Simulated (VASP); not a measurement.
All values below come from HSE06 screened hybrid, VASP's PBE PAW potentials (set 64) (plane waves; VASP 6.6.1).

VASP ran on this input.

INCAR:
```
SYSTEM = Ga35ZnN36
PREC = Normal
ENCUT = 400
EDIFF = 1E-5
NELM = 50
ALGO = Normal
LREAL = Auto
LASPH = .TRUE.
ISMEAR = 0
SIGMA = 0.05
GGA = PE
LMAXMIX = 4
LWAVE = .FALSE.
LCHARG = .FALSE.
NELMIN = 4
ISYM = 0
NELECT = 295.0
ISPIN = 2
NUPDOWN = 1
MAGMOM = 72*0.0139
LORBIT = 10
HFSCREEN = 0.2
AEXX = 0.25
LHFCALC = .TRUE.
PRECFOCK = Fast
ISIF = 0
```

KPOINTS:
```
K-points
0
gamma
 1 1 1
0 0 0
```

### POSCAR
```
Ga35ZnN36
1
    4.8683178927    -8.4321738171     0.0000000000
    4.8683178927     8.4321738171     0.0000000000
    0.0000000000     0.0000000000    10.5562839806
Ga N Zn
35 36 1
Direct
  0.2220273900   0.1108637315   0.2495973498
  0.1109606909   0.2218460203   0.9996349649
  0.2220201650   0.1108323668   0.7502838777
  0.1113880848   0.2221452210   0.5005612855
  0.2214135658   0.4440172767   0.2498290591
  0.1108345886   0.5556143032   0.9995935348
  0.2224049170   0.4443528290   0.7505331731
  0.1112883306   0.5555636311   0.5006410145
  0.2220532082   0.7777503333   0.2496720583
  0.1110241802   0.8887602681   0.9995843280
  0.2219997492   0.7773691720   0.7503121807
  0.1108599011   0.8886658779   0.5003056730
  0.5555100784   0.1109455114   0.2496405604
  0.4441377370   0.2218054351   0.9995559839
  0.5555396018   0.1108678495   0.7503764522
  0.4437662927   0.2221361123   0.5005939648
  0.5554438464   0.4439668578   0.2498003581
  0.4442834106   0.5554245649   0.9994855294
  0.5549912278   0.4443613518   0.7505170450
  0.5555856453   0.7779839582   0.2497940293
  0.4441382340   0.8888471431   0.9996013847
  0.5550216923   0.7768258795   0.7504658901
  0.4437086254   0.8876618878   0.5006872404
  0.8886437556   0.1110200483   0.2495910682
  0.7776782319   0.2220802158   0.9999609516
  0.8885551429   0.1109023193   0.7503340234
  0.7774937667   0.2219334458   0.5003842496
  0.8885685807   0.4442355173   0.2496309017
  0.7779352936   0.5556717843   0.9996614928
  0.8884178548   0.4438975307   0.7504073586
  0.7770752517   0.5556330521   0.5006563467
  0.8887948038   0.7777066582   0.2497415365
  0.7780412815   0.8889139281   0.9996438255
  0.8885958376   0.7774366969   0.7503615789
  0.7771148204   0.8877248846   0.5006720606
  0.2219420374   0.1108382325   0.4382101473
  0.1107701420   0.2216420956   0.1878981863
  0.2220497510   0.1108579200   0.9381918044
  0.1108115754   0.2218151302   0.6884247435
  0.2169759858   0.4416912813   0.4363510894
  0.1107249744   0.5557033266   0.1879786199
  0.2215387949   0.4440594491   0.9388485494
  0.1106963532   0.5552011056   0.6884606516
  0.2219268757   0.7774721293   0.4382715069
  0.1109179974   0.8887270446   0.1881103422
  0.2220400470   0.7776230068   0.9382337691
  0.1108614276   0.8885200870   0.6883719166
  0.5552142857   0.1106835927   0.4382409817
  0.4440321113   0.2215851766   0.1878785783
  0.5556138545   0.1110332107   0.9383194529
  0.4441913662   0.2218046704   0.6884630893
  0.5575238470   0.4417386665   0.4363212252
  0.4441386517   0.5553253015   0.1879526067
  0.5556473874   0.4440401924   0.9388681056
  0.4440774661   0.5551436517   0.6922673153
  0.5576286109   0.7821129968   0.4363778014
  0.4440759965   0.8888731072   0.1878993960
  0.5557192740   0.7781388155   0.9387944132
  0.4442018794   0.8885502530   0.6885201919
  0.8885122922   0.1106953551   0.4382031713
  0.7776077805   0.2221324581   0.1884211812
  0.8887395346   0.1110740308   0.9383029234
  0.7775528555   0.2219185027   0.6883576898
  0.8884763329   0.4441665725   0.4382234984
  0.7778932707   0.5556837436   0.1879695142
  0.8886545280   0.4441744993   0.9383636775
  0.7774645455   0.5552618855   0.6885253861
  0.8886025058   0.7774308538   0.4383168073
  0.7779927373   0.8889011947   0.1879416808
  0.8889051225   0.7777147218   0.9382664023
  0.7775921413   0.8885639014   0.6884892039
  0.4439998766   0.5551491727   0.5022060483
```

POTCAR, in this order: Ga N Zn (PBE.64 set). Program: vasp_gam. Read from the step before: WAVECAR.

What VASP printed:

### OSZICAR
```
       N       E                     dE             d eps       ncg     rms          rms(c)
DAV:   1    -0.526560889447E+03   -0.52656E+03   -0.21243E+01   903   0.222E+01    0.902E+00
DAV:   2    -0.526962494839E+03   -0.40161E+00   -0.26361E+00  1002   0.568E+00    0.680E+00
DAV:   3    -0.526940743545E+03    0.21751E-01   -0.31981E-01  1005   0.189E+00    0.409E+00
DAV:   4    -0.526929964105E+03    0.10779E-01   -0.12578E-01  1020   0.125E+00    0.237E+00
DAV:   5    -0.526920449417E+03    0.95147E-02   -0.21679E-02   921   0.363E-01    0.138E+00
DAV:   6    -0.526916323851E+03    0.41256E-02   -0.77991E-03   894   0.208E-01    0.774E-01
DAV:   7    -0.526914371970E+03    0.19519E-02   -0.18851E-03  1029   0.196E-01    0.438E-01
DAV:   8    -0.526914203154E+03    0.16882E-03   -0.33195E-03   921   0.111E-01    0.246E-01
DAV:   9    -0.526914316936E+03   -0.11378E-03   -0.14228E-03  1056   0.125E-01    0.149E-01
DAV:  10    -0.526914330039E+03   -0.13102E-04   -0.11157E-03   975   0.111E-01    0.822E-02
DAV:  11    -0.526914393218E+03   -0.63179E-04   -0.46558E-04   912   0.543E-02    0.528E-02
DAV:  12    -0.526914389811E+03    0.34067E-05   -0.80483E-05   750   0.189E-02
   1 F= -.52691439E+03 E0= -.52691439E+03  d E =-.424414E-09  mag=     1.0000
```

### OUTCAR
```
------------------------ aborting loop because EDIFF is reached ----------------------------------------
  volume of cell :      866.68
      direct lattice vectors                 reciprocal lattice vectors
     4.868317893 -8.432173817  0.000000000     0.102704879 -0.059296690  0.000000000
     4.868317893  8.432173817  0.000000000     0.102704879  0.059296690  0.000000000
     0.000000000  0.000000000 10.556283981     0.000000000  0.000000000  0.094730305
  FREE ENERGIE OF THE ION-ELECTRON SYSTEM (eV)
  ---------------------------------------------------
  free  energy   TOTEN  =      -526.9143898113 eV

  energy  without entropy=     -526.9143898109  energy(sigma->0) =     -526.91438981

  exchange ACFDT corr.  =         0.00000000  see jH, gK, PRB 81, 115126

 total charge

# of ion       s       p       d       tot
------------------------------------------
    1        1.006   1.386   0.376   2.768
    2        1.007   1.388   0.378   2.773
    3        1.007   1.385   0.377   2.768
    4        1.012   1.385   0.370   2.768
    5        1.009   1.392   0.374   2.775
    6        1.007   1.388   0.378   2.773
    7        1.009   1.386   0.376   2.771
    8        1.012   1.385   0.370   2.768
    9        1.006   1.385   0.376   2.768
   10        1.006   1.385   0.378   2.769
   11        1.007   1.385   0.377   2.768
   12        1.006   1.380   0.374   2.760
   13        1.006   1.385   0.375   2.767
   14        1.007   1.388   0.378   2.773
   15        1.007   1.383   0.376   2.766
   16        1.012   1.385   0.370   2.767
   17        1.009   1.392   0.374   2.775
   18        1.005   1.380   0.374   2.759
   19        1.009   1.386   0.376   2.771
   20        1.008   1.392   0.374   2.774
   21        1.007   1.387   0.378   2.772
   22        1.009   1.386   0.376   2.772
   23        1.012   1.385   0.370   2.767
   24        1.006   1.385   0.375   2.766
   25        1.006   1.385   0.378   2.768
   26        1.007   1.383   0.376   2.766
   27        1.007   1.383   0.371   2.760
   28        1.006   1.385   0.375   2.767
   29        1.007   1.387   0.378   2.772
   30        1.007   1.383   0.376   2.766
   31        1.012   1.385   0.370   2.767
   32        1.006   1.385   0.376   2.768
   33        1.007   1.387   0.378   2.772
   34        1.007   1.385   0.377   2.768
   35        1.012   1.385   0.370   2.768
   36        1.229   2.438   0.000   3.667
   37        1.229   2.441   0.000   3.669
   38        1.227   2.447   0.000   3.674
   39        1.228   2.441   0.000   3.669
   40        1.245   2.392   0.000   3.637
   41        1.229   2.440   0.000   3.669
   42        1.228   2.443   0.000   3.671
   43        1.228   2.441   0.000   3.669
   44        1.229   2.438   0.000   3.667
   45        1.227   2.443   0.000   3.671
   46        1.227   2.447   0.000   3.674
   47        1.228   2.442   0.000   3.669
   48        1.236   2.420   0.000   3.656
   49        1.229   2.440   0.000   3.669
   50        1.227   2.446   0.000   3.673
   51        1.228   2.441   0.000   3.669
   52        1.245   2.391   0.000   3.637
   53        1.231   2.430   0.000   3.661
   54        1.228   2.443   0.000   3.671
   55        1.233   2.426   0.000   3.659
   56        1.245   2.392   0.000   3.637
   57        1.229   2.440   0.000   3.669
   58        1.228   2.442   0.000   3.671
   59        1.228   2.441   0.000   3.669
   60        1.236   2.420   0.000   3.656
   61        1.227   2.446   0.000   3.672
   62        1.227   2.446   0.000   3.673
   63        1.227   2.445   0.000   3.672
   64        1.236   2.421   0.000   3.657
   65        1.229   2.440   0.000   3.669
   66        1.227   2.446   0.000   3.673
   67        1.228   2.441   0.000   3.669
   68        1.229   2.439   0.000   3.668
   69        1.229   2.440   0.000   3.669
   70        1.227   2.447   0.000   3.674
   71        1.228   2.441   0.000   3.669
   72        0.495   0.528   9.846  10.869
--------------------------------------------------
tot         80.052 136.706  22.976 239.734

 magnetization (x)

# of ion       s       p       d       tot
------------------------------------------
    1        0.001  -0.001  -0.002  -0.001
    2        0.001   0.000  -0.002  -0.001
    3        0.001  -0.000  -0.002  -0.001
    4       -0.006  -0.002   0.011   0.003
    5       -0.003  -0.009   0.006  -0.006
    6        0.001   0.000  -0.002  -0.001
    7       -0.000   0.005   0.002   0.006
    8       -0.006  -0.002   0.011   0.003
    9        0.001  -0.001  -0.002  -0.001
   10        0.002   0.001  -0.003  -0.000
   11        0.001  -0.000  -0.002  -0.001
   12        0.001  -0.000  -0.000   0.000
   13       -0.000  -0.002   0.000  -0.002
...
```
(Selected blocks of OUTCAR.)

The cell is charged, with a uniform compensating background. The supercell is sampled at Γ alone, which is coarse: total energies, pressure and levels can be off, energies of defects by several tenths of an eV.

The cell is a supercell with a defect, built from GaN (wurtzite): Zn_Ga, charge +2. The cell's shape comes from a PBE relaxation.
